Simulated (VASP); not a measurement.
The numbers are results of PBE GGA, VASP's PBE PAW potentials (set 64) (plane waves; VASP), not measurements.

VASP input:

### INCAR
```
LASPH  =  .TRUE.   # aspherical one-centre terms
LMAXMIX  =  4
PREC  =  Accurate
EDIFF  =  1E-6   # SCF stop (eV)
ISMEAR  =  0   # Gaussian
ENCUT  =  400
SIGMA  =  0.05   # width (eV)
ALGO  =  Normal   # blocked Davidson
LWAVE  =  .FALSE.
ISIF  =  2   # forces and stress, cell fixed
SYSTEM  =  Ge
LREAL  =  .FALSE.   # projection in real space or not
GGA  =  PE
ISYM  =  0
LCHARG  =  .FALSE.
NELM  =  100
```

**POSCAR**
```
Ge
4.000810
  0.0000000000   0.7071068109   0.7071068109
  0.7071068109   0.0000000000   0.7071068109
  0.7071068109   0.7071068109   0.0000000000
Ge
2
Cart
  0.0000000000   0.0000000000   0.0000000000
  0.3535534054   0.3535534054   0.3535534054
```

KPOINTS:
```
Regular mesh
0
G
 7 7 7
0 0 0
```

POTCAR, in this order: Ge_d (PBE.64 set). Program: vasp_std.

Estimate the energy per atom (σ→0), pressure, band gap (on the k-mesh).

```
Item                                                        Result
------------------------  ----------------------------------------
energy per atom (σ→0)                               -4.494 eV/atom
band gap (on the k-mesh)  none (metal, semimetal or under 0.01 eV)
pressure                                                  3.15 GPa
```

### OSZICAR
```
...
DAV:   6    -0.901936171394E+01    0.56192E-01   -0.22753E-02  6678   0.157E+00    0.193E+00
DAV:   7    -0.898644188342E+01    0.32920E-01   -0.59123E-02  6404   0.234E+00    0.159E-01
DAV:   8    -0.898825483956E+01   -0.18130E-02   -0.68350E-03  7220   0.123E+00    0.638E-02
DAV:   9    -0.898826283157E+01   -0.79920E-05   -0.22987E-04  7970   0.307E-01    0.187E-02
DAV:  10    -0.898828457005E+01   -0.21738E-04   -0.11142E-04  7026   0.209E-01    0.730E-03
DAV:  11    -0.898828513368E+01   -0.56362E-06   -0.11647E-05  9626   0.170E-01    0.229E-03
DAV:  12    -0.898828562923E+01   -0.49555E-06   -0.86072E-07  4230   0.421E-02
   1 F= -.89882856E+01 E0= -.89881671E+01  d E =-.236986E-03
```

The compound is Ge in the diamond structure. The cell was not relaxed at this level. The run is one of a series of settings (ISYM = 0 against the base run), some of them coarse on purpose.
